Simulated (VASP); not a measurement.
# VASP 6.6.1 run: YSb

INCAR

```
PREC = Accurate
NELM = 120
ISIF = 2
EDIFF = 1E-7
LREAL = .FALSE.
ENCUT = 520
LWAVE = .FALSE.
NSW = 0
LCHARG = .FALSE.
GGA = 91
LASPH = .TRUE.
NBANDS = 15
SIGMA = 0.1
ISMEAR = -5
IBRION = -1
```

KPOINTS

```
KPOINTS created by Atomic Simulation Environment
0
Gamma
6 6 6
0 0 0
```

POSCAR

```
Y  Sb
 1.0000000000000000
    -0.1555174763000000    3.4049979012999998    3.4049979012999998
     3.4049979012999998   -0.1555174763000000    3.4049979012999998
     3.4049979012999998    3.4049979012999998   -0.1555174763000000
 Y   Sb
   1   1
Cartesian
 -0.0356399334113707 -0.0356399334113707 -0.0356399334113707
  1.6992595149863705  1.6992595149863705  1.6992595149863707
```

The recommended PBE PAW datasets give the neutral cell 16 valence electrons.

Command

```
mpirun -np 1 vasp_std
```

How does this run end, and what does it give?

It converged. Results: gap between bands v and c on the k mesh 1.36 eV; least direct gap on the k mesh 1.36 eV; pressure -0.4 GPa. Band v is the last that the valence electrons fill when counted band by band, and c is the next.

OSZICAR

```
N       E                     dE             d eps       ncg     rms          rms(c)
DAV:   1     0.533328895116E+02    0.53333E+02   -0.66958E+03   960   0.915E+02
DAV:   2    -0.932875244451E+01   -0.62662E+02   -0.58770E+02  1261   0.185E+02
DAV:   3    -0.128964416984E+02   -0.35677E+01   -0.35179E+01  1503   0.334E+01
DAV:   4    -0.130560610160E+02   -0.15962E+00   -0.15952E+00  1250   0.679E+00
DAV:   5    -0.130586542802E+02   -0.25933E-02   -0.25931E-02  1451   0.847E-01    0.211E+01
DAV:   6    -0.119374186503E+02    0.11212E+01   -0.15941E+00  1121   0.617E+00    0.160E+01
DAV:   7    -0.118969137963E+02    0.40505E-01   -0.90215E-01  1291   0.467E+00    0.494E+00
DAV:   8    -0.118819815244E+02    0.14932E-01   -0.28294E-01  1093   0.293E+00    0.748E-01
DAV:   9    -0.118738561916E+02    0.81253E-02   -0.20799E-02  1058   0.912E-01    0.239E-01
DAV:  10    -0.118738702920E+02   -0.14100E-04   -0.39932E-03  1324   0.342E-01    0.232E-01
DAV:  11    -0.118739342960E+02   -0.64004E-04   -0.39109E-04  1060   0.156E-01    0.108E-01
DAV:  12    -0.118739256863E+02    0.86097E-05   -0.28955E-05  1400   0.336E-02    0.236E-02
DAV:  13    -0.118739308204E+02   -0.51342E-05   -0.37016E-05  1415   0.331E-02    0.124E-02
DAV:  14    -0.118739303158E+02    0.50468E-06   -0.35226E-06  1262   0.116E-02    0.925E-03
DAV:  15    -0.118739298719E+02    0.44384E-06   -0.15391E-06  1433   0.704E-03    0.423E-03
DAV:  16    -0.118739298519E+02    0.20062E-07   -0.12203E-07   996   0.227E-03
   1 F= -.11873930E+02 E0= -.11873930E+02  d E =0.000000E+00
```

On sound settings PBE gives a gap of 1.36 eV on its mesh and a pressure of -0.3 GPa for the intended cell.

Time and hardware: the VASP run behind this (2 atoms in its input) took 19 s of wall time on one MPI rank of Intel Xeon 6975P-C. The host was shared with other jobs, which can slow a run.
